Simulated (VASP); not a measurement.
```
NbN
1.0
    0.00000     2.22006     2.22006
    2.22006     0.00000     2.22006
    2.22006     2.22006     0.00000
Nb N
1 1
Direct
  0.00000   0.00000   0.00000
  0.50000   0.50000   0.50000
```

The numbers are results of MS2 meta-GGA, VASP's PBE PAW potentials (set 64) (plane waves; VASP), not measurements. Settings: 520 eV cut-off, 14×14×14 Γ-centred mesh, first-order Methfessel-Paxton smearing of 0.10 eV, potentials Nb_sv N.

**Question.** Give the stress tensor in GPa (positive for a compressed cell).

**Answer.** 
```
-8.97   0.00   0.00
 0.00  -8.97   0.00
 0.00   0.00  -8.97
```
The pressure is its mean diagonal, -8.97 GPa.

The compound is NbN in the rock salt structure, the cubic δ form, which competes with hexagonal ones. This cell is one point of a volume scan, at 1.03 of the reference volume. VASP warned that the highest band is occupied, so more bands are needed.
